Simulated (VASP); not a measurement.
# Lattice of Europium, functional by functional, part 2 of 3

Aim: relax Europium at several levels of theory and compare the cells. The starting structure is a measured crystal structure from the Crystallography Open Database. The first relaxation on each setting starts from this cell expanded by 3 % in volume.

VASP 6.6.1.

Results so far: PBEsol 36.66 Å³ an atom; LDA 33.43 Å³ an atom.

## Step 4: Relaxation with PBE

Level of this step: PBE, spin-polarised from a ferromagnetic start (one magnetic atom a cell); plane waves and PAW (Eu) (VASP).

PBE, the usual starting point, adds the gradient of the density. This run starts from the cell of an earlier relaxation, which isn't shown; the restart sets up the plane waves anew.

INCAR reads:

```
SYSTEM = Eu
PREC = Accurate
ENCUT = 450
EDIFF = 1E-06
NELM = 150
ISMEAR = 1
SIGMA = 0.15
LREAL = .FALSE.
ALGO = Normal
GGA = PE
NBANDS = 20
ISPIN = 2
MAGMOM = 7
LASPH = .TRUE.
LMAXMIX = 6
AMIX = 0.2
BMIX = 1E-04
AMIX_MAG = 0.8
BMIX_MAG = 1E-04
LORBIT = 11
LWAVE = .FALSE.
LCHARG = .FALSE.
KPAR = 4
IBRION = 2
NSW = 50
ISIF = 3
EDIFFG = -0.006
```

POSCAR reads:

```
Eu
1.0
   -2.1737550536      2.1737550536      2.1737550536
    2.1737550536     -2.1737550536      2.1737550536
    2.1737550536      2.1737550536     -2.1737550536
Eu
1
Direct
    0.0000000000      0.0000000000      0.0000000000
```

KPOINTS reads:

```
Automatic mesh
0
Gamma
14 14 14
0 0 0
```

Potentials, in the order of the species: Eu (PBE family, release 64).

On the command line:

```sh
> mpirun -np 4 vasp_std
```

The log of the run:

```text
[banner, memory and clock lines left out]
running    4 mpi-ranks, on    1 nodes
[...]
LDA part: xc-table for (Slater+PW92), standard interpolation
 POSCAR, INCAR and KPOINTS ok, starting setup
[...]
entering main loop
       N       E                     dE             d eps       ncg     rms          rms(c)
DAV:   1     0.947499567805E+02    0.94750E+02   -0.59780E+03 10820   0.331E+03
DAV:   2     0.472110786294E+01   -0.90029E+02   -0.80167E+02 10592   0.274E+02
DAV:   3    -0.727712699996E+01   -0.11998E+02   -0.11721E+02 12048   0.807E+01
DAV:   4    -0.901840957175E+01   -0.17413E+01   -0.17314E+01 16336   0.215E+01
[...]
DAV:  14    -0.114278214131E+02   -0.16574E-04   -0.50610E-05 12440   0.495E-02    0.187E-02
DAV:  15    -0.114278228903E+02   -0.14772E-05   -0.39278E-06 13732   0.112E-02    0.114E-02
DAV:  16    -0.114278230590E+02   -0.16870E-06   -0.25894E-07  5272   0.403E-03
   1 F= -.11427823E+02 E0= -.11429186E+02  d E =-.114278E+02  mag=     7.2328
[... from here on, the cycles between the ionic steps are left out ...]
   2 F= -.11428296E+02 E0= -.11429739E+02  d E =-.473272E-03  mag=     7.2287
   3 F= -.11428341E+02 E0= -.11429836E+02  d E =-.517996E-03  mag=     7.2275
   4 F= -.11428046E+02 E0= -.11429606E+02  d E =-.223096E-03  mag=     7.2241
   5 F= -.11428255E+02 E0= -.11429761E+02  d E =-.431585E-03  mag=     7.2249
   6 F= -.11428315E+02 E0= -.11429820E+02  d E =-.491486E-03  mag=     7.2265
[...]
reached required accuracy - stopping structural energy minimisation
```

The job ended after 4.4 min (4 MPI ranks of Intel Xeon Platinum 8259CL at 2.50GHz (Skylake/Cascade Lake), shared host; peak memory 1.1 GiB; 17 min of CPU time).

Parts of OUTCAR (step 4):

```text
  Total        0.0043916      0.0043916      0.0043916      0.0000000      0.0000000      0.0000000
  in kB        0.1745670      0.1745670      0.1745670      0.0000000      0.0000000      0.0000000
  external PRESSURE =       0.1745670 kB  Pullay stress =       0.0000000 kB

 POSITION                                       TOTAL-FORCE (eV/Angst)
 -----------------------------------------------------------------------------------
      0.00000      0.00000     -0.00000        -0.000000      0.000000     -0.000000
 -----------------------------------------------------------------------------------
    total drift:                               -0.000000     -0.000000     -0.000000

  FREE ENERGIE OF THE ION-ELECTRON SYSTEM (eV)
  ---------------------------------------------------
  free  energy   TOTEN  =       -11.4283145454 eV

  energy  without entropy=      -11.4328322427  energy(sigma->0) =      -11.42982044

 magnetization (x)
# of ion       s       p       d       f       tot
--------------------------------------------------
    1       -0.003  -0.095   0.123   6.633   6.657

[... 2 parts as in an earlier step ...]

[... 2 further parts left out ...]
[key lines of the parts left out:]
E-fermi :   2.2661
```

With PBE the relaxed cell holds 40.306 Å³ an atom, -14.48 % against the measured cell, with a = 4.320 Å. That is +9.93 % from PBEsol. Pressures at 0.985 and 1.015 times this volume, from two more relaxations that aren't shown, give a bulk modulus of 16.3 GPa.

## Step 5: Relaxation with PBEsol + D3(BJ)

D3 with Becke-Johnson damping keeps a finite attraction at short range. This run starts from the cell of an earlier relaxation, which isn't shown; the restart sets up the plane waves anew.

INCAR, as its differences from that of step 4:

```diff
@@ -9,3 +9,4 @@
 ALGO = Normal
-GGA = PE
+GGA = PS
+IVDW = 12
 NBANDS = 20
```

POSCAR reads:

```
Eu
1.0
   -2.0370758297      2.0370758297      2.0370758297
    2.0370758297     -2.0370758297      2.0370758297
    2.0370758297      2.0370758297     -2.0370758297
Eu
1
Direct
    0.0000000000      0.0000000000      0.0000000000
```

KPOINTS is that of step 4.

On the command line:

```sh
> mpirun -np 4 vasp_std
```

The log of the run:

```text
[banner, memory and clock lines left out]
running    4 mpi-ranks, on    1 nodes
[...]
[... a notice as in an earlier step ...]

 LDA part: xc-table for (Slater+PW92), standard interpolation
 POSCAR, INCAR and KPOINTS ok, starting setup
[...]
entering main loop
       N       E                     dE             d eps       ncg     rms          rms(c)
DAV:   1     0.905365488242E+02    0.90537E+02   -0.59025E+03 10924   0.341E+03
DAV:   2     0.332722891998E+01   -0.87209E+02   -0.77616E+02 10404   0.284E+02
DAV:   3    -0.751019146884E+01   -0.10837E+02   -0.10509E+02 11888   0.789E+01
DAV:   4    -0.922499931132E+01   -0.17148E+01   -0.17000E+01 16316   0.214E+01
[...]
DAV:  13    -0.116531264004E+02   -0.21572E-04   -0.27331E-05 15840   0.115E-01    0.620E-02
DAV:  14    -0.116531342414E+02   -0.78409E-05   -0.18649E-05 13944   0.820E-02    0.347E-02
DAV:  15    -0.116531344031E+02   -0.16169E-06   -0.39336E-06 11828   0.395E-02
   1 F= -.12069475E+02 E0= -.12072102E+02  d E =-.120695E+02  mag=     7.1909
[... from here on, the cycles between the ionic steps are left out ...]
   2 F= -.12070359E+02 E0= -.12072909E+02  d E =-.883977E-03  mag=     7.1872
   3 F= -.12070343E+02 E0= -.12072902E+02  d E =-.868649E-03  mag=     7.1878
   4 F= -.12070310E+02 E0= -.12072880E+02  d E =-.834887E-03  mag=     7.1881
   5 F= -.12070335E+02 E0= -.12072924E+02  d E =-.859974E-03  mag=     7.1885
   6 F= -.12070376E+02 E0= -.12072922E+02  d E =-.411161E-04  mag=     7.1873
 trial-energy change:   -0.000041  1 .order   -0.000054   -0.000122    0.000014
 step:   0.7970(harm=  0.8862)  dis= 0.00000  next Energy=   -12.070377 (dE=-0.425E-04)
 reached required accuracy - stopping structural energy minimisation
```

Wall time 2 min (4 MPI ranks); peak memory 0.94 GiB.

Parts of OUTCAR (step 5):

```text
 Edisp (eV)   -0.42276

 Edisp (eV)   -0.42393

  Total       0.00506     0.00506     0.00506    -0.00000    -0.00000    -0.00000
  in kB       0.24403     0.24403     0.24403    -0.00000    -0.00000    -0.00000
  external pressure =        0.24 kB  Pullay stress =        0.00 kB

 POSITION                                       TOTAL-FORCE (eV/Angst)
 -----------------------------------------------------------------------------------
      2.02522      2.02522      2.02522         0.000000      0.000000      0.000000
 -----------------------------------------------------------------------------------
    total drift:                               -0.000000     -0.000000      0.000000

  FREE ENERGIE OF THE ION-ELECTRON SYSTEM (eV)
  ---------------------------------------------------
  free  energy   TOTEN  =       -12.0703757833 eV

  energy  without entropy=      -12.0780158146  energy(sigma->0) =      -12.07292246

 magnetization (x)
# of ion       s       p       d       f       tot
--------------------------------------------------
    1        0.002  -0.077   0.150   6.569   6.644

[... 2 parts as in an earlier step ...]

[... 2 further parts left out ...]
[key lines of the parts left out:]
E-fermi :   2.9030
```

With PBEsol + D3(BJ) the relaxed cell holds 33.226 Å³ an atom, -29.50 % against the measured cell, with a = 4.050 Å. That is -9.38 % from PBEsol. Pressures at 0.985 and 1.015 times this volume, from two more relaxations that aren't shown, give a bulk modulus of 21.2 GPa.

## Step 6: Relaxation with r2SCAN

r2SCAN adds the kinetic-energy density, costs more than a GGA and is run with LASPH. This run starts from the cell of an earlier relaxation, which isn't shown; the restart sets up the plane waves anew.

INCAR, as its differences from that of step 5:

```diff
@@ -9,4 +9,4 @@
 ALGO = Normal
-GGA = PS
-IVDW = 12
+METAGGA = R2SCAN
+LASPH = .TRUE.
 NBANDS = 20
@@ -14,3 +14,2 @@
 MAGMOM = 7
-LASPH = .TRUE.
 LMAXMIX = 6
```

POSCAR reads:

```
Eu
1.0
   -2.2025041521      2.2025041521      2.2025041521
    2.2025041521     -2.2025041521      2.2025041521
    2.2025041521      2.2025041521     -2.2025041521
Eu
1
Direct
    0.0000000000      0.0000000000      0.0000000000
```

KPOINTS is that of step 5.

On the command line:

```sh
> mpirun -np 4 vasp_std
```

The log of the run:

```text
[banner, memory and clock lines left out]
running    4 mpi-ranks, on    1 nodes
[...]
[... a notice as in an earlier step ...]

 LDA part: xc-table for (None), standard interpolation
 POSCAR, INCAR and KPOINTS ok, starting setup
[...]
entering main loop
       N       E                     dE             d eps       ncg     rms          rms(c)
DAV:   1     0.720718653910E+02    0.72072E+02   -0.61406E+03 10744   0.329E+03
DAV:   2    -0.255539690895E+02   -0.97626E+02   -0.88701E+02 10556   0.300E+02
DAV:   3    -0.391123862346E+02   -0.13558E+02   -0.13175E+02 12576   0.868E+01
DAV:   4    -0.411871282000E+02   -0.20747E+01   -0.20542E+01 16252   0.233E+01
[...]
DAV:  21    -0.396493064295E+02    0.10578E-05   -0.18628E-05 11792   0.270E-02    0.126E-02
DAV:  22    -0.396493087664E+02   -0.23369E-05   -0.13610E-06  9580   0.866E-03    0.160E-02
DAV:  23    -0.396493097097E+02   -0.94334E-06   -0.16042E-06  8980   0.946E-03
   1 F= -.39649310E+02 E0= -.39649342E+02  d E =-.396493E+02  mag=     7.7672
[...]
2 F= -.39649691E+02 E0= -.39649679E+02  d E =-.380954E-03  mag=     7.7698
 trial-energy change:   -0.000381  1 .order   -0.000385   -0.000641   -0.000129
 step:   1.2695(harm=  1.2522)  dis= 0.00000  next Energy=   -39.649708 (dE=-0.398E-03)
[...]
N       E                     dE             d eps       ncg     rms          rms(c)
DAV:   1    -0.396558959867E+02   -0.62062E-02   -0.28734E-02 12104   0.254E+00    0.153E+00
DAV:   2    -0.396497194081E+02    0.61766E-02   -0.40445E-02 10432   0.413E+00    0.103E+00
DAV:   3    -0.396497671676E+02   -0.47759E-04   -0.29624E-03 11732   0.113E+00    0.235E-01
DAV:   4    -0.396497828270E+02   -0.15659E-04   -0.34930E-04 13724   0.360E-01    0.849E-02
DAV:   5    -0.396497350091E+02    0.47818E-04   -0.76129E-05 15700   0.478E-02    0.774E-02
DAV:   6    -0.396497283422E+02    0.66668E-05   -0.13775E-05 15632   0.305E-02    0.724E-02
DAV:   7    -0.396497174324E+02    0.10910E-04   -0.28762E-05 13892   0.373E-02    0.567E-02
DAV:   8    -0.396497187742E+02   -0.13418E-05   -0.41809E-05 13580   0.662E-02    0.127E-02
DAV:   9    -0.396497196156E+02   -0.84141E-06   -0.30986E-06 13184   0.122E-02
   3 F= -.39649720E+02 E0= -.39649694E+02  d E =-.409906E-03  mag=     7.7715
[...]
reached required accuracy - stopping structural energy minimisation
```

It took 8.3 min on 4 MPI ranks; peak memory 1.1 GiB; 33 min of CPU time.

From OUTCAR (step 6):

```text
  Total       -0.0005780     -0.0005780     -0.0005780     -0.0000000     -0.0000000     -0.0000000
  in kB       -0.0219340     -0.0219340     -0.0219340     -0.0000000     -0.0000000     -0.0000000
  external PRESSURE =      -0.0219340 kB  Pullay stress =       0.0000000 kB

 POSITION                                       TOTAL-FORCE (eV/Angst)
 -----------------------------------------------------------------------------------
      0.00000      0.00000      0.00000         0.000000     -0.000000     -0.000000
 -----------------------------------------------------------------------------------
    total drift:                                0.000000     -0.000000     -0.000000

  FREE ENERGIE OF THE ION-ELECTRON SYSTEM (eV)
  ---------------------------------------------------
  free  energy   TOTEN  =       -39.6497196156 eV

  energy  without entropy=      -39.6496413856  energy(sigma->0) =      -39.64969354

 magnetization (x)
# of ion       s       p       d       f       tot
--------------------------------------------------
    1       -0.009  -0.146   0.203   6.668   6.715

[... 2 parts as in an earlier step ...]

[... 2 further parts left out ...]
[key lines of the parts left out:]
E-fermi :   2.1424
```

With r2SCAN the relaxed cell holds 42.217 Å³ an atom, -10.42 % against the measured cell, with a = 4.387 Å. That is +15.14 % from PBEsol. Pressures at 0.985 and 1.015 times this volume, from two more relaxations that aren't shown, give a bulk modulus of 16.4 GPa.

## Step 7: Relaxation with PBEsol+U (Eu f 6 eV)

The U is chosen by hand, not computed for this crystal, and pushes the named shell towards whole occupations. This run starts from the cell of an earlier relaxation, which isn't shown and hadn't converged.

INCAR, as its differences from that of step 6:

```diff
@@ -9,4 +9,3 @@
 ALGO = Normal
-METAGGA = R2SCAN
-LASPH = .TRUE.
+GGA = PS
 NBANDS = 20
@@ -14,2 +13,9 @@
 MAGMOM = 7
+LDAU = .TRUE.
+LDAUTYPE = 2
+LDAUL = 3
+LDAUU = 6
+LDAUJ = 0
+LDAUPRINT = 1
+LASPH = .TRUE.
 LMAXMIX = 6
```

POSCAR reads:

```
Eu
1.0
   -2.2170940982      2.2170940982      2.2170940982
    2.2170940982     -2.2170940982      2.2170940982
    2.2170940982      2.2170940982     -2.2170940982
Eu
1
Direct
    0.0000000000      0.0000000000      0.0000000000
```

KPOINTS is that of step 6.

On the command line:

```sh
> mpirun -np 4 vasp_std
```

The log of the run:

```text
[... set-up lines as in an earlier step ...]
 entering main loop
       N       E                     dE             d eps       ncg     rms          rms(c)
DAV:   1     0.105820568755E+03    0.10582E+03   -0.59297E+03 10684   0.328E+03
DAV:   2     0.101744135615E+02   -0.95646E+02   -0.86060E+02 10656   0.302E+02
DAV:   3    -0.327418118086E+01   -0.13449E+02   -0.13236E+02 12240   0.833E+01
DAV:   4    -0.500421159506E+01   -0.17300E+01   -0.17225E+01 16352   0.214E+01
[...]
DAV:  16    -0.109292388753E+02    0.16712E-05   -0.40720E-06 13320   0.163E-02    0.121E-02
DAV:  17    -0.109292408742E+02   -0.19989E-05   -0.12831E-06 10536   0.866E-03    0.714E-03
DAV:  18    -0.109292410442E+02   -0.16992E-06   -0.22274E-07  5128   0.542E-03
   1 F= -.10929241E+02 E0= -.10929109E+02  d E =-.109292E+02  mag=     7.2778
[... from here on, the cycles between the ionic steps are left out ...]
   2 F= -.10929256E+02 E0= -.10929122E+02  d E =-.151679E-04  mag=     7.2788
   4 F= -.10929240E+02 E0= -.10929098E+02  d E =0.105012E-05  mag=     7.2772
   7 F= -.10929245E+02 E0= -.10929103E+02  d E =-.384346E-05  mag=     7.2774
  10 F= -.10929250E+02 E0= -.10929110E+02  d E =-.903084E-05  mag=     7.2773
  13 F= -.10929256E+02 E0= -.10929119E+02  d E =-.604576E-05  mag=     7.2775
  16 F= -.10929253E+02 E0= -.10929114E+02  d E =-.298074E-05  mag=     7.2776
  19 F= -.10929253E+02 E0= -.10929113E+02  d E =-.261421E-05  mag=     7.2775
  22 F= -.10929250E+02 E0= -.10929110E+02  d E =0.223439E-05  mag=     7.2774
  25 F= -.10929180E+02 E0= -.10929033E+02  d E =0.723010E-04  mag=     7.2773
  28 F= -.10929221E+02 E0= -.10929076E+02  d E =0.317572E-04  mag=     7.2775
  31 F= -.10929210E+02 E0= -.10929065E+02  d E =0.424807E-04  mag=     7.2775
  34 F= -.10929178E+02 E0= -.10929029E+02  d E =0.322755E-04  mag=     7.2763
  37 F= -.10929182E+02 E0= -.10929034E+02  d E =0.284021E-04  mag=     7.2774
  38 F= -.10929178E+02 E0= -.10929031E+02  d E =0.318985E-04  mag=     7.2774
  39 F= -.10929176E+02 E0= -.10929029E+02  d E =0.336821E-04  mag=     7.2774
[...]
reached required accuracy - stopping structural energy minimisation
```

Run time: 12 min. Hardware: 4 MPI ranks; peak memory 1.1 GiB.

(Part 2 of 3 ends here.)

[Lines on the potential files, build, host, timing and source positions are cut from VASP's logs without a mark.]

[Logs are printed without paths, hosts, clocks, repeated set-up lines and the standing remarks that a program may print on its own settings, such as how far it seeks lower states.]

[Hosts, paths, dates, database ids (printed as entryN), source tags and the programs' standing remarks are cut or masked in the printed files.]
